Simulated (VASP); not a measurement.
# SnCl₂: screened Coulomb integrals of an active space by constrained RPA

SnCl₂, molecule in box, 3 atoms in the cell.

| Functional | Screened Coulomb integral, mean over all pairs of target states (eV) | Bare Coulomb integral, mean over all pairs (eV) | Screened exchange between different states, mean (eV) | Bare exchange between different states, mean (eV) | Time (s) |
|---|---|---|---|---|---|
| LDA | 5.67 | 7.92 | 0.31 | 0.54 | 171 |
| PBE | 5.70 | 7.93 | 0.32 | 0.56 | 175 |
| r2SCAN | 5.91 | 8.00 | 0.35 | 0.60 | 283 |
| PBE0 | 6.24 | 7.99 | 0.40 | 0.64 | 175 |
| HSE06 | 6.02 | 8.00 | 0.39 | 0.64 | 226 |

Limits: the molecule sits in a small periodic box, and no larger one was tried.

## Input of the first row

INCAR.step1:
```
SYSTEM = SnCl2
ENCUT = 350
PREC = Accurate
ISMEAR = -1
SIGMA = 0.02
LASPH = .TRUE.
EDIFF = 1E-7
GGA = CA
ALGO = Normal
NELM = 150
LWAVE = .TRUE.
LCHARG = .FALSE.
```

INCAR.step2, as INCAR.step1 but for:
```
- ALGO = Normal
- NELM = 150
+ ALGO = Exact
+ NELM = 1
+ NBANDS = 134
+ LOPTICS = .TRUE.
```

INCAR.step3:
```
SYSTEM = SnCl2
ENCUT = 350
PREC = Accurate
ISMEAR = -1
SIGMA = 0.02
LASPH = .TRUE.
GGA = CA
ALGO = CRPA
NBANDS = 136
ENCUTGW = 90
PRECFOCK = Fast
LOCALIZED_BASIS = BLOCH
LWAVE = .FALSE.
LCHARG = .FALSE.
NCRPA_BANDS = 14 15
NTARGET_STATES = 14 15
```

KPOINTS:
```
k-points
0
Gamma
  1 1 1
```

POSCAR:
```
SnCl2
1.0
    6.9500000000      0.0000000000      0.0000000000
    0.0000000000      8.0300000000      0.0000000000
    0.0000000000      0.0000000000      6.1500000000
Cl Sn
2 1
Direct
    0.6403669100      0.6883686200      0.5933821100
    0.4213165500      0.3116313800      0.4066178900
    0.3596330900      0.6009713600      0.4092195000
```

Commands (each step's output is kept before the next begins):
```
cat potpaw_LDA.64/Cl_GW/POTCAR potpaw_LDA.64/Sn_d_GW/POTCAR > POTCAR
cp INCAR.step1 INCAR
mpirun -np 4 vasp_std > vasp.out
cp INCAR.step2 INCAR
mpirun -np 4 vasp_std > vasp.out
cp INCAR.step3 INCAR
mpirun -np 4 vasp_std > vasp.out
```

Changes of the last row against the first:
```
(all steps)
- GGA = CA
+ GGA = PE
+ LHFCALC = True
+ HFSCREEN = 0.2
- cat potpaw_LDA.64/Cl_GW/POTCAR potpaw_LDA.64/Sn_d_GW/POTCAR > POTCAR
+ cat potpaw_PBE.64/Cl_GW/POTCAR potpaw_PBE.64/Sn_d_GW/POTCAR > POTCAR
```

VASP 6.6.1 took 171 s on 4 cores (Intel Xeon Platinum 8488C (Sapphire Rapids)), a shared host.
